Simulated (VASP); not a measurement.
# LiAl2NiH (a cell with a defect) in VASP: single point with PBE+U

Aim: the single point of LiAl2NiH (a cell with a defect) with PBE+U.

Program: VASP 6.6.1. These are calculated values, not measurements. Logs are shortened: lines on timing, memory, paths and dates and some standing lists are left out, and cuts for length are marked.

## (1) The crystal as given

The cell holds a defect, 5 atoms: a = 4.468 Å, b = 4.270 Å, c = 4.326 Å, α = 60.06°, β = 59.37°, γ = 61.35°.

The cell was built by a generator and needn't be a form met in nature.

## (2) Single point, PBE+U, collinear spin, zero start

Contents of INCAR:

```
SYSTEM = LiAl2NiH
PREC = Accurate
ENCUT = 520
EDIFF = 1E-6
ISMEAR = -1
SIGMA = 0.1
LREAL = .False.
LASPH = .True.
NELM = 150
ALGO = Normal
ISIF = 2
LWAVE = .False.
LCHARG = .False.
ISPIN = 2
MAGMOM = 0 0 0 0 0
LORBIT = 11
LMAXMIX = 4
LDAU = .True.
LDAUTYPE = 2
LDAUL = -1 2 -1 -1
LDAUU = 0 6.52 0 0
LDAUJ = 0 0 0 0
LDAUPRINT = 1
GGA = PE
NBANDS = 22
```

Contents of KPOINTS:

```
Automatic mesh
0
Gamma
  5 5 5
  0.5 0 0
```

Contents of POSCAR:

```
LiAl2NiH
1.0
   -0.0777080000      3.2150300000      3.1022060000
    3.0251980000      0.0111450000      3.0133520000
    3.0081350000      3.1091140000      0.0282080000
Al Ni Li H
2 1 1 1
Direct
    0.2440090000      0.2290960000      0.2673180000
    0.7786800000      0.7199080000      0.7676050000
    0.9755790000      0.9799190000      0.0219720000
    0.4994390000      0.4917140000      0.5303520000
    0.8546640000      0.1066980000      0.6333560000
```

Potentials or basis: VASP PAW PBE potentials, release 64 (Al, Ni, Li_sv, H).

The run is started by

```
> cat potpaw_PBE.64/Al/POTCAR potpaw_PBE.64/Ni/POTCAR potpaw_PBE.64/Li_sv/POTCAR potpaw_PBE.64/H/POTCAR > POTCAR
> mpirun -np 1 vasp_std > vasp.out
```

OUTCAR:

```text
SYSTEM = LiAl2NiH
   PREC = Accurate
   ENCUT = 520
   EDIFF = 1E-6
   ISMEAR = -1
   LREAL = .False.
   LASPH = .True.
   NELM = 150
   ISIF = 2
   ISPIN = 2
   LORBIT = 11
   GGA = PE

 ion  position               nearest neighbor table
   1  0.244  0.229  0.267-   5 1.75   4 2.58   4 2.61   3 2.64   3 2.66   3 2.68   3 2.71   4 2.73
                             4 2.77   2 2.96   2 3.03   2 3.04   2 3.09   2 3.13   2 3.27
   2  0.779  0.720  0.768-   5 1.60   3 2.52   3 2.61   3 2.62   4 2.64   4 2.65   4 2.68   4 2.73
                             3 2.95   1 2.96   1 3.03   1 3.04   1 3.09   1 3.13   1 3.27
   3  0.976  0.980  0.022-   5 1.77   2 2.52   2 2.61   2 2.62   1 2.64   1 2.66   1 2.68   1 2.71
                             2 2.95
   4  0.499  0.492  0.530-   5 1.71   1 2.58   1 2.61   2 2.64   2 2.65   2 2.68   2 2.73   1 2.73
                             1 2.77
   5  0.855  0.107  0.633-   2 1.60   4 1.71   1 1.75   3 1.77

  LATTYP: Found a triclinic cell.
 ALAT       =     4.3262295055
 B/A-ratio  =     0.9869847194
 C/A-ratio  =     1.0071035223
 COS(alpha) =     0.0038200417
 COS(beta)  =     0.4703971473
 COS(gamma) =     0.4991080619

  Lattice vectors:

 A1 = (   3.0081350000,   3.1091140000,   0.0282080000)
 A2 = (   3.0251980000,   0.0111450000,   3.0133520000)
 A3 = (   3.0858430000,  -0.1059160000,  -3.0739980000)

Analysis of symmetry for initial positions (statically):
=====================================================================
 Subroutine PRICEL returns:
 Original cell was already a primitive cell.

 Routine SETGRP: Setting up the symmetry group for a
 triclinic supercell.

 Subroutine GETGRP returns: Found  1 space group operations
 (whereof  1 operations were pure point group operations)
 out of a pool of  2 trial point group operations.

The static configuration has the point symmetry C_1 .

Analysis of symmetry for dynamics (positions and initial velocities):
=====================================================================
 Subroutine PRICEL returns:
 Original cell was already a primitive cell.

 Routine SETGRP: Setting up the symmetry group for a
 triclinic supercell.

 Subroutine GETGRP returns: Found  1 space group operations
 (whereof  1 operations were pure point group operations)
 out of a pool of  2 trial point group operations.

The dynamic configuration has the point symmetry C_1 .

Analysis of structural, dynamic, and magnetic symmetry:
=====================================================================
 Subroutine PRICEL returns:
 Original cell was already a primitive cell.

 Routine SETGRP: Setting up the symmetry group for a
 triclinic supercell.

 Subroutine GETGRP returns: Found  1 space group operations
 (whereof  1 operations were pure point group operations)
 out of a pool of  2 trial point group operations.

The overall configuration has the point symmetry C_1 .

 Subroutine INISYM returns: Found  1 space group operations
 (whereof  1 operations are pure point group operations),
 and found     1 'primitive' translations

----------------------------------------------------------------------------------------

                                     Primitive cell

  volume of cell :      58.6709

  direct lattice vectors                    reciprocal lattice vectors
    -0.077708000  3.215030000  3.102206000    -0.159679536  0.153044121  0.159741223
     3.025198000  0.011145000  3.013352000     0.162847751 -0.159091611  0.168956824
     3.008135000  3.109114000  0.028208000     0.164535478  0.163947554 -0.165788662

  length of vectors
     4.468348520  4.269922415  4.326229506     0.272832028  0.283506506  0.285370994

  position of ions in fractional coordinates (direct lattice)
     0.244009000  0.229096000  0.267318000
     0.778680000  0.719908000  0.767605000
     0.975579000  0.979919000  0.021972000
     0.499439000  0.491714000  0.530352000
     0.854664000  0.106698000  0.633356000

  ion indices of the primitive-cell ions
   primitive index   ion index
                 1           1
                 2           2
                 3           3
                 4           4
                 5           5

----------------------------------------------------------------------------------------

 KPOINTS: Automatic mesh

Automatic generation of k-mesh.
[... 47 lines left out ...]
 [... further k-points ...]
   k-points           NKPTS =     63   k-points in BZ     NKDIM =     63   number of bands    NBANDS=     22
   number of dos      NEDOS =    301   number of ions     NIONS =      5
   total plane-waves  NPLWV =  36864
   dimension x,y,z NGX =    36 NGY =   32 NGZ =   32
   dimension x,y,z NGXF=    72 NGYF=   64 NGZF=   64
   ions per type =               2   1   1   1
   NGX,Y,Z   is equivalent  to a cutoff of  13.39, 12.46, 12.30 a.u.
   NGXF,Y,Z  is equivalent  to a cutoff of  26.79, 24.92, 24.59 a.u.
 SYSTEM =  LiAl2NiH
   PREC   = accura    normal or accurate (medium, high low for compatibility)
   ISTART =      0    job   : 0-new  1-cont  2-samecut
   ICHARG =      2    charge: 1-file 2-atom 10-const
   ISPIN  =      2    spin polarized calculation?
   LNONCOLLINEAR =      F non collinear calculations
   LSORBIT =      F    spin-orbit coupling
   LASPH  =      T    aspherical Exc in radial PAW
   ENCUT  =  520.0 eV  38.22 Ry    6.18 a.u.   8.31  7.94  8.04*2*pi/ulx,y,z
   NELM   =    150;   NELMIN=  2; NELMDL= -5     # of ELM steps
   EDIFF  = 0.1E-05   stopping-criterion for ELM
   LREAL  =      F    real-space projection
   EDIFFG = 0.1E-04   stopping-criterion for IOM
   NSW    =      0    number of steps for IOM
   IBRION =     -1    ionic relax: 0-MD 1-quasi-New 2-CG
   NFREE  =      0    steps in history (QN), initial steepest desc. (CG)
   ISIF   =      2    stress and relaxation
   ISYM   =      2    0-nonsym 1-usesym 2-fastsym
   POTIM  = 0.5000    time-step for ionic-motion
   TEBEG  =    0.0;   TEEND  =   0.0 temperature during run
   PSTRESS=    0.0 pullay stress
   NELECT =      20.0000    total number of electrons
   NUPDOWN=      -1.0000    fix difference up-down
   EMIN   =  10.00;   EMAX   =-10.00  energy-range for DOS
   EFERMI =   0.00;   METHOD = LEGACY
   ISMEAR =    -1;   SIGMA  =   0.10  broadening in eV -4-tet -1-fermi 0-gaus
   EFERMI_NEDOS =   21; number of points for ismear=-14 and -15
   IALGO  =     38    algorithm
   IMIX   =      4    mixing-type and parameters
     AMIX     =   0.40;   BMIX     =  1.00
     AMIX_MAG =   1.60;   BMIX_MAG =  1.00
  volume/ion in A,a.u.               =      11.73        79.19
  Fermi-wavevector in a.u.,A,eV,Ry     =   1.143608  2.161106 17.794240  1.307840
  Thomas-Fermi vector in A             =   2.280303
   LORBIT       =     11    0 simple, 1 ext, 2 COOP (PROOUT), +10 PAW based schemes
 LDA+U is selected, type is set to LDAUTYPE =  2
   angular momentum for each species LDAUL =    -1    2   -1   -1
   U (eV)           for each species LDAUU =   0.0  6.5  0.0  0.0
   J (eV)           for each species LDAUJ =   0.0  0.0  0.0  0.0
   GGA     = PE    functional components
   LHFCALC =     F    Hartree Fock is set to
   AEXX    =    0.0000 exact exchange contribution
   IVDW    =     0    specifies the selected vdW correction
   LEPSILON=     F    determine dielectric tensor
   LRPA    =     F    only Hartree local field effects (RPA)
 spin polarized calculation
  energy-cutoff  :      520.00
  volume of cell :       58.67
 maximum number of plane-waves:      1593
 NGX is ok and might be reduce to    36
   NGX = 17   NGY = 15   NGZ = 17

 number of electron      20.0000003 magnetization      -0.0000034

atom =   3  type =  2  l = 2

 onsite density matrix

spin component  1

  0.8790 -0.0017 -0.0111  0.0019  0.0049
 -0.0017  0.8614 -0.0016 -0.0048  0.0005
 -0.0111 -0.0016  0.9004  0.0016 -0.0035
  0.0019 -0.0048  0.0016  0.8665  0.0006
  0.0049  0.0005 -0.0035  0.0006  0.8882

spin component  2

  0.8790 -0.0017 -0.0111  0.0019  0.0049
 -0.0017  0.8614 -0.0016 -0.0048  0.0005
 -0.0111 -0.0016  0.9004  0.0016 -0.0035
  0.0019 -0.0048  0.0016  0.8665  0.0006
  0.0049  0.0005 -0.0035  0.0006  0.8882

 occupancies and eigenvectors

  o =  0.8584  v =  0.0000  0.0000  0.0000  0.0000  0.0000 -0.0446 -0.8623 -0.0238 -0.5030  0.0293      0.0000  0.0000  0.0000  0.0000  0.0000  0.0000  0.0000  0.0000  0.0000  0.0000
  o =  0.8584  v = -0.0447 -0.8623 -0.0238 -0.5030  0.0293  0.0000  0.0000  0.0000  0.0000  0.0000      0.0000  0.0000  0.0000  0.0000  0.0000  0.0000  0.0000  0.0000  0.0000  0.0000
  o =  0.8678  v = -0.4115 -0.4266 -0.1939  0.7800  0.0523  0.0000  0.0000  0.0000  0.0000  0.0000      0.0000  0.0000  0.0000  0.0000  0.0000  0.0000  0.0000  0.0000  0.0000  0.0000
  o =  0.8678  v =  0.0000  0.0000  0.0000  0.0000  0.0000 -0.4113 -0.4266 -0.1939  0.7801  0.0523      0.0000  0.0000  0.0000  0.0000  0.0000  0.0000  0.0000  0.0000  0.0000  0.0000
  o =  0.8751  v =  0.8109 -0.2711  0.2837  0.3657 -0.2339  0.0000  0.0000  0.0000  0.0000  0.0000      0.0000  0.0000  0.0000  0.0000  0.0000  0.0000  0.0000  0.0000  0.0000  0.0000
  o =  0.8751  v =  0.0000  0.0000  0.0000  0.0000  0.0000  0.8110 -0.2710  0.2838  0.3656 -0.2338      0.0000  0.0000  0.0000  0.0000  0.0000  0.0000  0.0000  0.0000  0.0000  0.0000
  o =  0.8875  v =  0.1126 -0.0231  0.3368  0.0680  0.9321  0.0000  0.0000  0.0000  0.0000  0.0000      0.0000  0.0000  0.0000  0.0000  0.0000  0.0000  0.0000  0.0000  0.0000  0.0000
  o =  0.8875  v =  0.0000  0.0000  0.0000  0.0000  0.0000  0.1125 -0.0231  0.3367  0.0680  0.9321      0.0000  0.0000  0.0000  0.0000  0.0000  0.0000  0.0000  0.0000  0.0000  0.0000
  o =  0.9066  v = -0.3981 -0.0212  0.8763  0.0144 -0.2701  0.0000  0.0000  0.0000  0.0000  0.0000      0.0000  0.0000  0.0000  0.0000  0.0000  0.0000  0.0000  0.0000  0.0000  0.0000
  o =  0.9066  v =  0.0000  0.0000  0.0000  0.0000  0.0000 -0.3981 -0.0212  0.8763  0.0144 -0.2701      0.0000  0.0000  0.0000  0.0000  0.0000  0.0000  0.0000  0.0000  0.0000  0.0000

 number of electron      20.0000003 magnetization       0.0000011

 Free energy of the ion-electron system (eV)
  ---------------------------------------------------
  ext. energy  EPLUGINS =         0.00000000
  ---------------------------------------------------
  free energy    TOTEN  =       -14.77480645 eV

  energy without entropy =      -14.73659520  energy(sigma->0) =      -14.75570082

 E-fermi :   7.0000     XC(G=0): -10.3965

 val. band max:        6.9942640433   @ k =   0.1000   0.0000   0.0000
 cond. band min:       7.0329770485   @ k =  -0.1000   0.0000   0.2000
 fundamental gap:      0.0387130052
 Fermi energy:         7.0000224890

 spin component 1

 k-point     1 :       0.1000    0.0000    0.0000
  band No.  band energies     occupation
      1     -39.5909      1.00000
      2      -3.8945      1.00000
      3       1.6968      1.00000
      4       3.3395      1.00000
      5       3.4318      1.00000
      6       3.8298      1.00000
[... 1193 lines left out ...]
     21      18.8335      0.00000
     22      19.0603      0.00000

 [... further k-points ...]
[... 5 lines left out ...]
  --------------------------------------------------------------------------------------
  -------------------------------------------------------------------------------------
  Total       -0.8263444     -3.5092819      0.5554813      0.1813556     -0.7117637      0.6467815
  in kB      -22.5657088    -95.8310313     15.1690126      4.9524368    -19.4367529     17.6622289
  external PRESSURE =     -34.4092425 kB  Pullay stress =       0.0000000 kB

 VOLUME and BASIS-vectors are now :
 -----------------------------------------------------------------------------
  energy-cutoff  :      520.00
  volume of cell :       58.67
      direct lattice vectors                 reciprocal lattice vectors
    -0.077708000  3.215030000  3.102206000    -0.159679536  0.153044121  0.159741223
     3.025198000  0.011145000  3.013352000     0.162847751 -0.159091611  0.168956824
     3.008135000  3.109114000  0.028208000     0.164535478  0.163947554 -0.165788662

 POSITION                                       TOTAL-FORCE (eV/Angst)
 -----------------------------------------------------------------------------------
      1.47823      1.61817      1.45485         0.042035     -0.107651      0.994210
      4.42641      4.89807      4.60661        -0.675824     -0.169176     -1.849827
      2.95473      3.21575      5.97991        -0.110742     -0.252678      0.043376
      3.04409      3.26012      3.04603        -0.205278     -0.219305      0.012781
      2.16159      4.71814      2.99073         0.949810      0.748811      0.799460
 -----------------------------------------------------------------------------------
    total drift:                               -0.000240     -0.000197     -0.000602

  FREE ENERGIE OF THE ION-ELECTRON SYSTEM (eV)
  ---------------------------------------------------
  free  energy   TOTEN  =       -14.7748064452 eV

  energy  without entropy=      -14.7365952045  energy(sigma->0) =      -14.75570082

 total charge

# of ion       s       p       d       tot
------------------------------------------
    1        0.405   0.347   0.000   0.751
    2        0.403   0.368   0.000   0.771
    3        0.392   0.401   8.756   9.549
    4        2.031   0.088   0.000   2.119
    5        0.592   0.026   0.000   0.618
--------------------------------------------------
tot          3.822   1.229   8.756  13.808

 magnetization (x)

# of ion       s       p       d       tot
------------------------------------------
    1        0.000   0.000   0.000   0.000
    2        0.000   0.000   0.000   0.000
    3        0.000   0.000  -0.000  -0.000
    4        0.000  -0.000   0.000   0.000
    5       -0.000   0.000   0.000  -0.000
--------------------------------------------------
tot          0.000   0.000  -0.000  -0.000
```

It took 63 s on 1 thread of Intel Xeon 6975P-C (Granite Rapids), shared host; peak memory 0.29 GiB.

Results:

```
Free energy                                           : -14.7748 eV
Largest force                                         : 1.977 eV/Å
Band gap on the k mesh                                : none (metal or under the smearing width)
Net moment                                            : 0.00 μB per cell
Valence electrons inside the program's atomic spheres : Al 0.75, 0.77; Ni 9.55; Li 2.12; H 0.62
```

Forces in eV/Å, atoms in the order of the input:
```
Al   0.042 -0.108  0.994
Al  -0.676 -0.169 -1.850
Ni  -0.111 -0.253  0.043
Li  -0.205 -0.219  0.013
H    0.950  0.749  0.799
```

Levels at points of the mesh, in eV from the Fermi level:
Spin up:
```tsv
k point	band 6	band 7	band 8	band 9	band 10	band 11	band 12	band 13	band 14	band 15
(0.50, 0.00, 0.00)	-2.93	-2.83	-2.68	-1.15	0.45	0.51	1.31	2.23	3.01	5.92
```
Spin down:
| k point | band 7 | band 8 | band 9 | band 10 | band 11 | band 12 | band 13 | band 14 |
| --- | --- | --- | --- | --- | --- | --- | --- | --- |
| (0.50, 0.00, 0.00) | -2.83 | -2.68 | -1.15 | 0.45 | 0.51 | 1.31 | 2.23 | 3.01 |

Eigenvalues of the final occupation matrices:
| site | spin | trace | eigenvalues |
| --- | --- | --- | --- |
| site 3 d | 1 | 4.40 | 0.86 0.87 0.88 0.89 0.91 |
| site 3 d | 2 | 4.40 | 0.86 0.87 0.88 0.89 0.91 |

Caveat: the cutoff is under 1.25 times the usual one of these potentials, so pressure, stress and relaxed cells hold a basis-set (Pulay) error; the U is typed as a test and isn't derived for this compound. The state reached can hang on the start; a lower one may exist.
